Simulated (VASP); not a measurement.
OSZICAR of a VASP run on Ag (fcc):

File OSZICAR:
```
       N       E                     dE             d eps       ncg     rms          rms(c)
DAV:   1     0.336977456910E+02    0.33698E+02   -0.48855E+03  8529   0.876E+02
DAV:   2    -0.269440280404E+01   -0.36392E+02   -0.34353E+02  7880   0.176E+02
DAV:   3    -0.295972340025E+01   -0.26532E+00   -0.26526E+00  8914   0.182E+01
DAV:   4    -0.296023984627E+01   -0.51645E-03   -0.51644E-03  8411   0.751E-01
DAV:   5    -0.296024358225E+01   -0.37360E-05   -0.37356E-05  8533   0.581E-02    0.480E+00
DAV:   6    -0.272420096849E+01    0.23604E+00   -0.11420E+00  7865   0.115E+01    0.317E+00
DAV:   7    -0.271719719381E+01    0.70038E-02   -0.79551E-03  8366   0.963E-01    0.180E+00
DAV:   8    -0.271454141176E+01    0.26558E-02   -0.66713E-04  7910   0.256E-01    0.652E-02
DAV:   9    -0.271455009541E+01   -0.86836E-05   -0.69649E-06  8921   0.247E-02    0.136E-02
DAV:  10    -0.271455660755E+01   -0.65121E-05   -0.37147E-06  8395   0.239E-02    0.550E-03
DAV:  11    -0.271455627952E+01    0.32803E-06   -0.80310E-08  4054   0.309E-03
   1 F= -.27145563E+01 E0= -.27145157E+01  d E =-.121696E-03
```

Q: Which electronic solver shows in the log?

A: It is blocked Davidson (ALGO = Normal, or the opening steps of other solvers). The INCAR had ALGO = Normal.

Q: Can the final energy be trusted as converged?

A: Self-consistency was reached. It stopped with EDIFF = 1E-6, NELM = 100 (PBE GGA, plane waves, VASP's PBE PAW potentials (set 64)).

The crystal is fcc Ag with its one-atom cell strained to face-centred orthorhombic (Fmmm). The cell was not relaxed at this level. The run is one of a series of settings (ADDGRID = .TRUE. against the base run), some of them coarse on purpose.
